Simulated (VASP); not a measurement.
Computed with rev-vdW-DF2, VASP's PBE PAW potentials (set 64) (plane waves; VASP 6.6.1).

VASP ran on this input.

File POSCAR:
```
MnAs
1
    1.8135260532    -3.1411188025     0.0000000000
    1.8135260532     3.1411188025     0.0000000000
    0.0000000000     0.0000000000     5.4375144326
Mn As
2 2
Direct
  0.0000000000   0.0000000000   0.5000000000
  0.0000000000   0.0000000000   0.0000000000
  0.3333330000   0.6666670000   0.2500000000
  0.6666670000   0.3333330000   0.7500000000
```

### KPOINTS
```
kpoints
0
gamma
 10 10 6
```

**INCAR**
```
# general
SYSTEM    =  MnAs
PREC      =  Accurate
ENCUT     =  520   # plane-wave cut-off (eV)
LREAL     =  F
LASPH     =  T   # aspherical one-centre terms

# electronic loop
EDIFF     =  1E-7   # SCF stop (eV)
NELM      =  100
ALGO      =  Normal   # blocked Davidson
LMAXMIX   =  4

# smearing
ISMEAR    =  1   # Methfessel-Paxton
SIGMA     =  0.1

# functional
GGA       =  MK
LUSE_VDW  =  T
AGGAC     =  0.0
PARAM1    =  0.1234568
PARAM2    =  0.7114
ZAB_VDW   =  -1.8867

# spin
ISPIN     =  2
MAGMOM    =  2*2.7 2*-0.1

# ions
IBRION    =  2   # conjugate gradients
NSW       =  30   # most ionic steps
ISIF      =  4   # ions and shape, fixed volume
EDIFFG    =  -0.01

# output
LWAVE     =  F
LCHARG    =  F
LORBIT    =  10
```

POTCAR, in this order: Mn_pv As (PBE.64 set). Program: vasp_std.

The resulting files:

File OSZICAR:
```
       N       E                     dE             d eps       ncg     rms          rms(c)
DAV:   1     0.355111552508E+03    0.35511E+03   -0.19790E+04  5784   0.157E+03
DAV:   2    -0.163778519003E+01   -0.35675E+03   -0.34519E+03  5631   0.437E+02
DAV:   3    -0.220996465794E+02   -0.20462E+02   -0.19801E+02  6747   0.110E+02
DAV:   4    -0.225613214962E+02   -0.46167E+00   -0.45982E+00  5998   0.156E+01
DAV:   5    -0.225672066782E+02   -0.58852E-02   -0.58830E-02  6487   0.208E+00    0.179E+01
DAV:   6    -0.237650297041E+02   -0.11978E+01   -0.40467E+01  5866   0.655E+01    0.206E+01
DAV:   7    -0.199029153350E+02    0.38621E+01   -0.16667E+01  5713   0.456E+01    0.516E+00
DAV:   8    -0.199705993018E+02   -0.67684E-01   -0.10282E+00  5745   0.539E+00    0.268E+00
DAV:   9    -0.199523734817E+02    0.18226E-01   -0.12971E-01  5926   0.342E+00    0.916E-01
DAV:  10    -0.199528005956E+02   -0.42711E-03   -0.14395E-02  5868   0.931E-01    0.511E-01
DAV:  11    -0.199525419315E+02    0.25866E-03   -0.19560E-03  6283   0.434E-01    0.210E-01
DAV:  12    -0.199525831788E+02   -0.41247E-04   -0.51241E-04  6478   0.200E-01    0.636E-02
DAV:  13    -0.199525792618E+02    0.39171E-05   -0.56924E-05  6424   0.504E-02    0.181E-02
DAV:  14    -0.199525813484E+02   -0.20867E-05   -0.12073E-05  5797   0.197E-02    0.126E-02
DAV:  15    -0.199525804657E+02    0.88273E-06   -0.86013E-07  5993   0.831E-03    0.327E-03
DAV:  16    -0.199525806070E+02   -0.14125E-06   -0.23510E-07  4594   0.341E-03    0.130E-03
DAV:  17    -0.199525804287E+02    0.17828E-06   -0.26301E-08  2871   0.137E-03    0.580E-04
DAV:  18    -0.199525803989E+02    0.29780E-07   -0.51113E-09  2849   0.569E-04
   1 F= -.19952580E+02 E0= -.19952416E+02  d E =-.199526E+02  mag=     5.2343
       N       E                     dE             d eps       ncg     rms          rms(c)
DAV:   1    -0.199528575158E+02   -0.27709E-03   -0.57063E-03  5701   0.587E-01    0.109E-01
DAV:   2    -0.199527223511E+02    0.13516E-03   -0.26778E-04  6278   0.173E-01    0.622E-02
DAV:   3    -0.199526976113E+02    0.24740E-04   -0.14759E-04  5945   0.137E-01    0.469E-02
DAV:   4    -0.199526803471E+02    0.17264E-04   -0.49195E-05  5985   0.742E-02    0.171E-02
DAV:   5    -0.199526816068E+02   -0.12597E-05   -0.29600E-06  5737   0.139E-02    0.103E-02
DAV:   6    -0.199526815652E+02    0.41608E-07   -0.65166E-07  6091   0.765E-03
   2 F= -.19952682E+02 E0= -.19952541E+02  d E =-.101166E-03  mag=     5.2372
       N       E                     dE             d eps       ncg     rms          rms(c)
DAV:   1    -0.199543610734E+02   -0.16795E-02   -0.51221E-02  5695   0.176E+00    0.327E-01
DAV:   2    -0.199531090870E+02    0.12520E-02   -0.23599E-03  6277   0.513E-01    0.185E-01
DAV:   3    -0.199529191594E+02    0.18993E-03   -0.13083E-03  5942   0.408E-01    0.141E-01
DAV:   4    -0.199527639617E+02    0.15520E-03   -0.44262E-04  5995   0.224E-01    0.497E-02
DAV:   5    -0.199527685980E+02   -0.46363E-05   -0.26413E-05  5733   0.415E-02    0.291E-02
DAV:   6    -0.199527681501E+02    0.44791E-06   -0.51339E-06  6241   0.213E-02    0.113E-02
DAV:   7    -0.199527666009E+02    0.15491E-05   -0.11449E-06  6042   0.978E-03    0.435E-03
DAV:   8    -0.199527666328E+02   -0.31892E-07   -0.16166E-07  3472   0.430E-03
   3 F= -.19952767E+02 E0= -.19952703E+02  d E =-.186234E-03  mag=     5.2438
```

**OUTCAR**
```
------------------------ aborting loop because EDIFF is reached ----------------------------------------
  FORCE on cell =-STRESS in cart. coord.  units (eV):
  Direction    XX          YY          ZZ          XY          YZ          ZX
  --------------------------------------------------------------------------------------
  Total       -0.3276586     -0.3276585     -0.3120977      0.0000000     -0.0000000      0.0000000
  in kB       -8.4740995     -8.4740971     -8.0716541      0.0000000     -0.0000000      0.0000000
  external PRESSURE =      -8.3399502 kB  Pullay stress =       0.0000000 kB
  volume of cell :       61.95
      direct lattice vectors                 reciprocal lattice vectors
     1.811133352 -3.136974538  0.000000000     0.276070229 -0.159389244  0.000000000
     1.811133352  3.136974538  0.000000000     0.276070229  0.159389244  0.000000000
     0.000000000  0.000000000  5.451890976    -0.000000000 -0.000000000  0.183422597
 POSITION                                       TOTAL-FORCE (eV/Angst)
 -----------------------------------------------------------------------------------
      0.00000      0.00000      2.72595        -0.000000     -0.000000      0.000000
      0.00000      0.00000      0.00000        -0.000000     -0.000000      0.000000
      1.81113      1.04566      1.36297        -0.000000      0.000000      0.000000
      1.81113     -1.04566      4.08892         0.000000     -0.000000      0.000000
 -----------------------------------------------------------------------------------
    total drift:                                0.000000      0.000000      0.000000
  FREE ENERGIE OF THE ION-ELECTRON SYSTEM (eV)
  ---------------------------------------------------
  free  energy   TOTEN  =       -19.9527666328 eV

  energy  without entropy=      -19.9525754612  energy(sigma->0) =      -19.95270291

 total charge

# of ion       s       p       d       tot
------------------------------------------
    1        0.299   6.279   5.169  11.747
    2        0.299   6.279   5.169  11.747
    3        1.218   1.549   0.067   2.834
    4        1.218   1.549   0.067   2.834
--------------------------------------------------
tot          3.034  15.657  10.472  29.163

 magnetization (x)

# of ion       s       p       d       tot
------------------------------------------
    1        0.027   0.021   2.623   2.670
    2        0.027   0.021   2.623   2.670
    3       -0.001  -0.105   0.006  -0.100
    4       -0.001  -0.105   0.006  -0.100
--------------------------------------------------
tot          0.050  -0.168   5.258   5.141

 reached required accuracy - stopping structural energy minimisation
```
(Selected blocks of OUTCAR.)

### CONTCAR
```
MnAs
   1.00000000000000
     1.8111333515159156   -3.1369745382919811    0.0000000000000000
     1.8111333515159156    3.1369745382919811    0.0000000000000000
     0.0000000000000000    0.0000000000000000    5.4518909760820220
  Mn              As
     2     2
Direct
     0.0000000000000000    0.0000000000000000    0.5000000000000000
     0.0000000000000000    0.0000000000000000    0.0000000000000000
     0.3333330000000032    0.6666669999999968    0.2500000000000000
     0.6666669999999968    0.3333330000000032    0.7500000000000000
```

OUTCAR:
```
 val. band max:        7.6084739999   @ k =   0.1000   0.0000   0.5000

 cond. band min:       7.6229655252   @ k =   0.2000   0.1000   0.1667


 Fermi energy:         7.6172909194

 spin component 1

 k-point     1 :       0.0000    0.0000    0.0000
  band No.  band energies     occupation
      1     -41.7838      1.00000
      2     -41.7838      1.00000
      3     -41.7678      1.00000
      4     -41.7678      1.00000
      5     -41.6361      1.00000
      6     -41.4784      1.00000
      7      -6.1118      1.00000
      8      -3.1403      1.00000
      9       0.8358      1.00000
     10       3.3220      1.00000
     11       3.3220      1.00000
     12       4.2353      1.00000
     13       4.8620      1.00000
     14       4.8620      1.00000
     15       5.1686      1.00000
     16       5.1686      1.00000
     17       6.2391      1.00000
     18       6.2391      1.00000
     19       7.8090     -0.01035
     20       8.2993     -0.00000
     21       8.2993     -0.00000
     22       9.4965     -0.00000
     23      11.0406      0.00000
     24      11.0406      0.00000
     25      11.6557      0.00000

 k-point     2 :       0.1000    0.0000    0.0000
  band No.  band energies     occupation
      1     -41.7849      1.00000
      2     -41.7841      1.00000
      3     -41.7687      1.00000
      4     -41.7680      1.00000
      5     -41.6358      1.00000
      6     -41.4783      1.00000
      7      -5.9800      1.00000
      8      -3.1243      1.00000
      9       0.9921      1.00000
     10       3.2876      1.00000
     11       3.3595      1.00000
     12       4.1973      1.00000
     13       4.7239      1.00000
     14       4.7925      1.00000
     15       5.0250      1.00000
     16       5.2215      1.00000
     17       6.1819      1.00000
     18       6.2344      1.00000
     19       7.6251      0.43441
     20       7.7749     -0.02416
     21       8.1123     -0.00000
...
```

The compound is MnAs in the NiAs type structure. This run relaxes it. Symmetry was kept, so distortions that lower it aren't found.
